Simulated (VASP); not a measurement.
These are PBEsol GGA, VASP's PBE PAW potentials (set 64) (plane waves; VASP) values and carry that method's errors.

VASP ran on this input.

**POSCAR**
```
MnI2
1
    4.1685800000     0.0000000000     0.0000000000
   -2.0842900000     3.6100960000     0.0000000000
    0.0000000000     0.0000000000     7.1462000000
Mn I
1 2
Direct
  0.0000000000   0.0000000000   0.0000000000
  0.3333330000   0.6666670000   0.2308900000
  0.6666670000   0.3333330000   0.7691100000
```

### INCAR
```
! general
SYSTEM  = MnI2
PREC    = Accurate
ENCUT   = 300   ! plane-wave cut-off (eV)
LREAL   = F
LASPH   = T   ! aspherical one-centre terms

! electronic loop
EDIFF   = 1E-6
NELM    = 100   ! most electronic steps
ALGO    = Normal   ! blocked Davidson
LMAXMIX = 4   ! l cut-off of mixed one-centre charges

! smearing
ISMEAR  = -1
SIGMA   = 0.05   ! width (eV)

! functional
GGA     = PS   ! PBEsol

! spin
ISPIN   = 2

! ions
ISIF    = 2   ! forces and stress, cell fixed

! output
LWAVE   = F
LCHARG  = F
LORBIT  = 11   ! lm-projected
```

### KPOINTS
```
Regular mesh
0
G
3 3 2
```

POTCAR, in this order: Mn_pv I (PBE.64 set). Program: vasp_std. The INCAR's line for the spin-polarised start is left out here.

What VASP printed:

OSZICAR:
```
       N       E                     dE             d eps       ncg     rms          rms(c)
DAV:   1     0.118181218364E+03    0.11818E+03   -0.10294E+04   552   0.799E+02
DAV:   2    -0.692599977569E+01   -0.12511E+03   -0.12042E+03   534   0.222E+02
DAV:   3    -0.146271334839E+02   -0.77011E+01   -0.76359E+01   510   0.574E+01
DAV:   4    -0.148127732812E+02   -0.18564E+00   -0.18549E+00   638   0.911E+00
DAV:   5    -0.148142411034E+02   -0.14678E-02   -0.14675E-02   509   0.771E-01    0.983E+00
DAV:   6    -0.140774419672E+02    0.73680E+00   -0.91366E+00   515   0.303E+01    0.946E+00
DAV:   7    -0.141053898495E+02   -0.27948E-01   -0.62896E-01   502   0.963E+00    0.508E+00
DAV:   8    -0.140998569624E+02    0.55329E-02   -0.63319E-02   503   0.247E+00    0.274E+00
DAV:   9    -0.140965890900E+02    0.32679E-02   -0.17755E-02   485   0.139E+00    0.462E-01
DAV:  10    -0.140974447641E+02   -0.85567E-03   -0.25163E-03   477   0.383E-01    0.176E-01
DAV:  11    -0.140975517036E+02   -0.10694E-03   -0.11736E-04   497   0.883E-02    0.115E-01
DAV:  12    -0.140975876111E+02   -0.35907E-04   -0.11979E-04   471   0.709E-02    0.532E-02
DAV:  13    -0.140975952322E+02   -0.76211E-05   -0.32825E-05   492   0.461E-02    0.226E-02
DAV:  14    -0.140975958650E+02   -0.63275E-06   -0.19611E-06   389   0.858E-03
   1 F= -.14097596E+02 E0= -.14097594E+02  d E =-.375505E-05  mag=     4.9999
```

File OUTCAR:
```
------------------------ aborting loop because EDIFF is reached ----------------------------------------
  FORCE on cell =-STRESS in cart. coord.  units (eV):
  Direction    XX          YY          ZZ          XY          YZ          ZX
  --------------------------------------------------------------------------------------
  Total       -0.8398340     -0.8398340     -1.1011015     -0.0000000      0.0000000      0.0000000
  in kB      -12.5118634    -12.5118622    -16.4042306     -0.0000000      0.0000000      0.0000000
  external PRESSURE =     -13.8093187 kB  Pullay stress =       0.0000000 kB
  volume of cell :      107.54
      direct lattice vectors                 reciprocal lattice vectors
     4.168580000  0.000000000  0.000000000     0.239889843  0.138500472  0.000000000
    -2.084290000  3.610096000  0.000000000     0.000000000  0.277000944  0.000000000
     0.000000000  0.000000000  7.146200000     0.000000000  0.000000000  0.139934511
 POSITION                                       TOTAL-FORCE (eV/Angst)
 -----------------------------------------------------------------------------------
      0.00000      0.00000      0.00000        -0.000000      0.000000      0.000000
     -0.00000      2.40673      1.64999        -0.000000      0.000000     -0.271302
      2.08429      1.20336      5.49621         0.000000      0.000000      0.271302
 -----------------------------------------------------------------------------------
    total drift:                               -0.000000     -0.000000      0.000000
  FREE ENERGIE OF THE ION-ELECTRON SYSTEM (eV)
  ---------------------------------------------------
  free  energy   TOTEN  =       -14.0975958650 eV

  energy  without entropy=      -14.0975921099  energy(sigma->0) =      -14.09759399

 total charge

# of ion       s       p       d       tot
------------------------------------------
    1        0.205   6.140   4.906  11.251
    2        1.505   2.779   0.017   4.301
    3        1.505   2.779   0.017   4.301
--------------------------------------------------
tot          3.215  11.698   4.940  19.853

 magnetization (x)

# of ion       s       p       d       tot
------------------------------------------
    1        0.038   0.027   4.301   4.366
    2        0.008   0.086   0.005   0.099
    3        0.008   0.086   0.005   0.099
--------------------------------------------------
tot          0.054   0.199   4.311   4.564
```
(Selected blocks of OUTCAR.)

At this cut-off the stress carries a Pulay error, which pulls relaxed volumes low.  The run has a spin-polarised start. Other spin orders were not tried in this run.

The structure comes from a computed database's MnI2 entry (P-3m1); how it stands against other phases isn't given here. The cell was not relaxed at this level. The k-mesh is coarse (spacing up to 0.58 per Å, 2π included), so the numbers may not be converged in it. The run is one of a series of settings (KPOINTS 3×3×2 Γ-centred mesh against the base run), some of them coarse on purpose.
